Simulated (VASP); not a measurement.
Method: PBE GGA, VASP's PBE PAW potentials (set 64) (plane waves; VASP).

Input for VASP

INCAR:
```
# general
SYSTEM   = HgTe
PREC     = Accurate
ENCUT    = 400
LREAL    = .FALSE.   # projection in real space or not
LASPH    = .TRUE.
KSPACING = 0.25
KGAMMA   = .TRUE.

# electronic loop
EDIFF    = 1E-6   # SCF stop (eV)
NELM     = 100
ALGO     = Normal   # blocked Davidson
LMAXMIX  = 6   # l cut-off of mixed one-centre charges

# smearing
ISMEAR   = 0   # Gaussian
SIGMA    = 0.05

# functional
GGA      = PE   # PBE

# ions
ISIF     = 2

# output
LWAVE    = .FALSE.
LCHARG   = .FALSE.
```

POSCAR:
```
HgTe
1
    0.0000000000     3.1837820000     3.2915700000
    3.3232300000     0.0000000000     3.2915700000
    3.3232300000     3.1837820000     0.0000000000
Hg Te
1 1
Direct
  0.0000000000   0.0000000000   0.0000000000
  0.2452560000   0.2547440000   0.2547440000
```

POTCAR, in this order: Hg Te (PBE.64 set). Program: vasp_std.

Gaps are read on the run's mesh, which can miss a band edge. Unless said otherwise, spin-orbit coupling is left out, though it shifts the bands of the heavy elements here.

Problem. Predict the energy per atom (σ→0), pressure, largest force, band gap (on the k-mesh).

Solution. 
| Quantity | Value |
|---|---|
| energy per atom (σ→0) | -1.808 eV/atom |
| band gap (on the k-mesh) | 0.10 eV |
| pressure | 2.21 GPa |
| largest force | 0.115 eV/Å |

File OSZICAR:
```
...
DAV:   7    -0.361627989161E+01    0.65190E-02   -0.10938E-01  2955   0.258E+00    0.219E+00
DAV:   8    -0.361555794245E+01    0.72195E-03   -0.11196E-02  2725   0.142E+00    0.588E-01
DAV:   9    -0.361559430762E+01   -0.36365E-04   -0.84651E-04  3075   0.365E-01    0.134E-01
DAV:  10    -0.361562414544E+01   -0.29838E-04   -0.96199E-05  2950   0.972E-02    0.533E-02
DAV:  11    -0.361563991690E+01   -0.15771E-04   -0.40582E-05  2720   0.556E-02    0.375E-02
DAV:  12    -0.361563797048E+01    0.19464E-05   -0.51015E-06  3110   0.220E-02    0.193E-02
DAV:  13    -0.361563787657E+01    0.93911E-07   -0.46686E-07  1675   0.431E-03
   1 F= -.36156379E+01 E0= -.36156057E+01  d E =-.644242E-04
```

The compound is HgTe in a distorted zinc blende structure: the cell is strained away from cubic, with three unequal axes, and the atoms are displaced from their ideal sites. Nothing was relaxed at this level. The small gap is the splitting at Γ, where the distortion lifts the degeneracy that makes cubic HgTe a zero-gap semimetal. The bands can still meet between the mesh points near Γ, so it doesn't show that the distorted crystal is an insulator. The run is one of a series of settings (KGAMMA = .TRUE., KSPACING = 0.25, KPOINTS file removed against the base run), some of them coarse on purpose.
